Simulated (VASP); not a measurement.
Method: PBEsol GGA, VASP's PBE PAW potentials (set 64) (plane waves; VASP).

The input files of a VASP run:

**KPOINTS**
```
Automatic mesh
0
gamma
  15 15 15
0 0 0
```

### INCAR
```
! general
SYSTEM  = Sr
PREC    = Accurate
ENCUT   = 500
LREAL   = .False.
LASPH   = .True.

! electronic loop
EDIFF   = 1E-6
NELM    = 100
ALGO    = Normal
LMAXMIX = 4

! smearing
ISMEAR  = 1
SIGMA   = 0.1

! functional
GGA     = PS

! ions
IBRION  = 2
NSW     = 40
ISIF    = 3
EDIFFG  = -0.02
PSTRESS = 450

! output
LWAVE   = .False.
LCHARG  = .False.
```

### POSCAR
```
Sr
1.0
  0.0000000000   2.1489861504   2.1489861504
  2.1489861504   0.0000000000   2.1489861504
  2.1489861504   2.1489861504   0.0000000000
Sr
1
direct
  0.0000000000   0.0000000000   0.0000000000
```

POTCAR, in this order: Sr_sv (PBE.64 set). Program: vasp_std.

What VASP printed:

### OSZICAR
```
       N       E                     dE             d eps       ncg     rms          rms(c)
DAV:   1     0.319034318678E+02    0.31903E+02   -0.59283E+03  2184   0.108E+03
DAV:   2     0.104858336061E+01   -0.30855E+02   -0.30359E+02  2819   0.174E+02
DAV:   3     0.477509658204E+00   -0.57107E+00   -0.56682E+00  2640   0.193E+01
DAV:   4     0.465901639996E+00   -0.11608E-01   -0.11552E-01  2874   0.233E+00
DAV:   5     0.465635387622E+00   -0.26625E-03   -0.26619E-03  2680   0.210E-01    0.234E+01
DAV:   6     0.583398587700E+00    0.11776E+00   -0.14110E-01  2887   0.260E+00    0.131E+01
DAV:   7     0.612864368283E+00    0.29466E-01   -0.16715E-01  2891   0.257E+00    0.153E+00
DAV:   8     0.611439125472E+00   -0.14252E-02   -0.11889E-02  2674   0.955E-01    0.628E-01
DAV:   9     0.611571296353E+00    0.13217E-03   -0.64025E-04  2804   0.179E-01    0.106E-01
DAV:  10     0.611585939605E+00    0.14643E-04   -0.46047E-05  2646   0.848E-02    0.387E-02
DAV:  11     0.611585385949E+00   -0.55366E-06   -0.38504E-06  2661   0.113E-02
   1 F= 0.61864301E+01 E0= 0.61866318E+01  d E =0.618643E+01
       N       E                     dE             d eps       ncg     rms          rms(c)
DAV:   1     0.649469438077E+00    0.37883E-01   -0.11363E-01  3085   0.276E+00    0.832E-01
DAV:   2     0.654125869062E+00    0.46564E-02   -0.75227E-03  2966   0.672E-01    0.237E-01
DAV:   3     0.654949671203E+00    0.82380E-03   -0.42557E-03  2919   0.435E-01    0.133E-01
DAV:   4     0.654789910984E+00   -0.15976E-03   -0.12337E-04  3330   0.802E-02    0.714E-02
DAV:   5     0.654684071478E+00   -0.10584E-03   -0.17269E-04  3194   0.916E-02    0.242E-02
DAV:   6     0.654676241021E+00   -0.78305E-05   -0.84743E-06  3126   0.351E-02    0.667E-03
DAV:   7     0.654676192033E+00   -0.48988E-07   -0.14232E-07  1111   0.418E-03
   2 F= 0.61863776E+01 E0= 0.61865064E+01  d E =-.524948E-04
       N       E                     dE             d eps       ncg     rms          rms(c)
DAV:   1     0.635383203668E+00   -0.19293E-01   -0.20412E-02  3093   0.117E+00    0.360E-01
DAV:   2     0.636222282871E+00    0.83908E-03   -0.13803E-03  2975   0.289E-01    0.100E-01
DAV:   3     0.636367694228E+00    0.14541E-03   -0.76385E-04  2910   0.184E-01    0.615E-02
DAV:   4     0.636337023543E+00   -0.30671E-04   -0.29152E-05  3292   0.392E-02    0.298E-02
DAV:   5     0.636324013538E+00   -0.13010E-04   -0.34270E-05  3078   0.424E-02    0.876E-03
DAV:   6     0.636324407076E+00    0.39354E-06   -0.38502E-07  1117   0.788E-03
   3 F= 0.61863089E+01 E0= 0.61864705E+01  d E =-.121225E-03
```

OUTCAR:
```
------------------------ aborting loop because EDIFF is reached ----------------------------------------
  FORCE on cell =-STRESS in cart. coord.  units (eV):
  Direction    XX          YY          ZZ          XY          YZ          ZX
  --------------------------------------------------------------------------------------
  Total        5.5499095      5.5499095      5.5499095     -0.0000000      0.0000000      0.0000000
  in kB      449.9939193    449.9939193    449.9939193     -0.0000000      0.0000000      0.0000000
  external PRESSURE =      -0.0060807 kB  Pullay stress =     450.0000000 kB
  volume of cell :       19.76
      direct lattice vectors                 reciprocal lattice vectors
    -0.000000000  2.145787022  2.145787022    -0.233014738  0.233014738  0.233014738
     2.145787022  0.000000000  2.145787022     0.233014738 -0.233014738  0.233014738
     2.145787022  2.145787022  0.000000000     0.233014738  0.233014738 -0.233014738
 POSITION                                       TOTAL-FORCE (eV/Angst)
 -----------------------------------------------------------------------------------
      0.00000      0.00000      0.00000         0.000000      0.000000      0.000000
 -----------------------------------------------------------------------------------
    total drift:                               -0.000000     -0.000000     -0.000000
  FREE ENERGIE OF THE ION-ELECTRON SYSTEM (eV)
  ---------------------------------------------------
  free  energy   TOTEN  =         0.6363244071 eV

  energy  without entropy=        0.6368093429  energy(sigma->0) =        0.63648605
  enthalpy is  TOTEN    =         6.1863089026 eV   P V=        5.5499844955

 reached required accuracy - stopping structural energy minimisation
```
(Selected blocks of OUTCAR.)

**CONTCAR**
```
Sr
   1.00000000000000
    -0.0000000000000000    2.1457870219203161    2.1457870219203161
     2.1457870219203161    0.0000000000000000    2.1457870219203161
     2.1457870219203161    2.1457870219203161    0.0000000000000000
  Sr
     1
Direct
     0.0000000000000000    0.0000000000000000    0.0000000000000000
```

The compound is Sr in the fcc structure. This run relaxes it under an external pressure of 45 GPa. Symmetry was kept, so distortions that lower it aren't found.
